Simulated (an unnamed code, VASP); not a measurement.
# Cross-check of Ga7P7H18 (GaP wire along [111], 14 atoms a period, H-terminated) between VASP and the unnamed code, part 2 of 2

Wanted: the spread between two codes on one cell, functional and k mesh. Of the first pair: The structure shown is the start of the unnamed-code relaxation below; VASP solves that cell, so the two are compared at the walk's first step.

VASP 6.6.1 and the unnamed code.

So far. Step 4 (Side by side): The forces differ by 10 meV/Å r.m.s., which is 2.6 % of the r.m.s. force of 0.393 eV/Å (both taken over all components). Step 5 (unnamed code: relaxation, PBE): This is the run of step 2 again, met here at its other cell.

### 6. VASP: single point, PBE, cell relaxed in part, pair 2

Level of this step: PBE; plane waves and PAW (Ga_d, P, H) (VASP).

The same cell, functional, mesh and smearing now go to VASP, with its own data sets.

The input, INCAR:

```
SYSTEM = Ga7P7H18
PREC = Accurate
ENCUT = 500
EDIFF = 1E-06
NELM = 120
ISMEAR = -1
SIGMA = 0.05
LREAL = Auto
ALGO = Normal
GGA = PE
NBANDS = 96
LORBIT = 11
LWAVE = .FALSE.
LCHARG = .FALSE.
ISIF = 2
LASPH = .TRUE.
GGA_COMPAT = .FALSE.
EFERMI = MIDGAP
KPAR = 4
```

The input, POSCAR:

```
Ga7P7H18
1.0
   13.2760000000      0.0000000000      0.0000000000
    0.0000000000     14.1370000000      0.0000000000
    0.0000000000      0.0000000000      9.5204626527
Ga P H
7 7 18
Direct
    0.5000108300      0.5050512868      0.0278436836
    0.3465292020      0.4217184328      0.3219199490
    0.5000108300      0.6714232689      0.3219082227
    0.6534924580      0.4217184328      0.3219199490
    0.3482483640      0.5873178740      0.6561362498
    0.5000108300      0.3404367283      0.6561840133
    0.6517732960      0.5873178740      0.6561362498
    0.5000108300      0.5049525938      0.2694312131
    0.3592792922      0.4286958327      0.5772591618
    0.5000108300      0.6576396350      0.5772364242
    0.6407423678      0.4286958327      0.5772591618
    0.3611042530      0.5803582399      0.9113757032
    0.5000108300      0.3544015250      0.9113934708
    0.6389174070      0.5803582399      0.9113757032
    0.2534405016      0.4831359137      0.2775420775
    0.3566928797      0.3152638836      0.2776805373
    0.3967776981      0.7163321689      0.2775255704
    0.6032439619      0.7163321689      0.2775255704
    0.6433287803      0.3152638836      0.2776805373
    0.7465811584      0.4831359137      0.2775420775
    0.2492534465      0.6409038771      0.6183867676
    0.5000108300      0.2331022270      0.6184720272
    0.7507682135      0.6409038771      0.6183867676
    0.2737713605      0.3823361250      0.6357565027
    0.5000108300      0.7503782236      0.6356685035
    0.7262502995      0.3823361250      0.6357565027
    0.2725985791      0.5408377240      0.9712775934
    0.3532981700      0.6721154884      0.9712178571
    0.4193059372      0.3021800621      0.9712772412
    0.5807157228      0.3021800621      0.9712772412
    0.6467234900      0.6721154884      0.9712178571
    0.7274230809      0.5408377240      0.9712775934
```

The input, KPOINTS:

```
Automatic mesh
0
Gamma
1 1 9
0 0 0
```

PAW data sets: Ga_d, P and H (PBE family, release 64).

Started as:

```bash
mpirun -np 4 vasp_std
```

Log:

```text
[... set-up lines as in an earlier step ...]
 entering main loop
       N       E                     dE             d eps       ncg     rms          rms(c)
DAV:   1     0.916221486232E+03    0.91622E+03   -0.54498E+04  1168   0.117E+03
DAV:   2     0.340029272074E+01   -0.91282E+03   -0.88013E+03  1320   0.271E+02
DAV:   3    -0.118045299861E+03   -0.12145E+03   -0.12071E+03  1136   0.104E+02
DAV:   4    -0.127048498789E+03   -0.90032E+01   -0.89778E+01  1368   0.314E+01
[...]
DAV:  25    -0.120382654466E+03   -0.12447E-05   -0.17260E-07   832   0.198E-03    0.290E-04
DAV:  26    -0.120382655499E+03   -0.10327E-05   -0.13731E-07   744   0.207E-03    0.130E-04
DAV:  27    -0.120382655769E+03   -0.26986E-06   -0.58045E-08   800   0.155E-03
   1 F= -.12038266E+03 E0= -.12038266E+03  d E =-.185419E-15
```

OUTCAR, selected parts (step 6):

```text
  Total       -0.4790613     -0.5396960     -0.3564700      0.0000000      0.0076051      0.0000000
  in kB       -0.4295553     -0.4839241     -0.3196325      0.0000000      0.0068192      0.0000000
  external PRESSURE =      -0.4110373 kB  Pullay stress =       0.0000000 kB

 POSITION                                       TOTAL-FORCE (eV/Angst)
 -----------------------------------------------------------------------------------
      6.63814      7.13991      0.26508         0.000000      0.000800      0.023863
      4.60052      5.96183      3.06483        -0.011570     -0.006243     -0.015262
      6.63814      9.49191      3.06472         0.000000      0.012424     -0.015278
      8.67577      5.96183      3.06483         0.011570     -0.006243     -0.015262
      4.62335      8.30291      6.24672        -0.018369      0.008659     -0.012071
      6.63814      4.81275      6.24718         0.000000     -0.020672     -0.012532
      8.65294      8.30291      6.24672         0.018369      0.008659     -0.012071
      6.63814      7.13851      2.56511         0.000000      0.002462     -0.015309
      4.76979      6.06047      5.49577        -0.025175     -0.009397      0.005040
      6.63814      9.29705      5.49556         0.000000      0.024566      0.005416
      8.50650      6.06047      5.49577         0.025175     -0.009397      0.005040
      4.79402      8.20452      8.67672        -0.022034      0.010500      0.029307
      6.63814      5.01017      8.67689         0.000000     -0.027549      0.024247
      8.48227      8.20452      8.67672         0.022034      0.010500      0.029307
[...]
-----------------------------------------------------------------------------------
    total drift:                                0.000002     -0.000585      0.001653

  FREE ENERGIE OF THE ION-ELECTRON SYSTEM (eV)
  ---------------------------------------------------
  free  energy   TOTEN  =      -120.3826557687 eV

  energy  without entropy=     -120.3826557687  energy(sigma->0) =     -120.38265577

[... 1 part as in an earlier step ...]

[... 2 further parts left out ...]
[key lines of the parts left out:]
E-fermi :  -2.4744
```

### 7. Side by side

What differs besides the data sets and the points named for the pairs above, as far as they apply: the cutoff is 420 eV in the unnamed code and 500 eV in VASP (PREC = Accurate, projectors in real space); the unnamed code's pressure holds a Pulay correction, VASP's none. Total energies have different zeros and are not compared.

Compared:

| quantity | unnamed code | VASP | difference |
| --- | --- | --- | --- |
| pressure (GPa) | 0.01 | -0.04 | +0.05 |
| gap on the k mesh (eV) | 3.675 | 3.678 | -0.003 |

The largest component of a force difference here is 35 meV/Å. A gap on the mesh is an upper bound, since the band edges may lie between its points.

### 8. What came out

```json
{
 "r.m.s. force difference (single point, PBE, start cell, pair 1)": "2.6 % of the r.m.s. force",
 "r.m.s. force difference (single point, PBE, cell relaxed in part, pair 2)": "15 meV/Å"
}
```

The r.m.s. force difference is 15 meV/Å (single point, PBE, cell relaxed in part, pair 2), beyond the 12 meV/Å picked in this series as the mark of a large difference. What causes the difference of the single point, PBE, cell relaxed in part, pair 2 pair stays open here. Such differences can come from data sets, numerical settings and the points named under the comparisons, not from the functional's error against experiment.

[Lines on the potential files, build, host, timing and source positions are cut from VASP's logs without a mark.]

[Logs are printed without paths, hosts, clocks, repeated set-up lines and the standing remarks that a program may print on its own settings, such as how far it seeks lower states.]

[Hosts, paths, dates, database ids (printed as entryN), source tags and the programs' standing remarks are cut or masked in the printed files.]

[VASP runs that did not converge can be left out without a line of their own.]
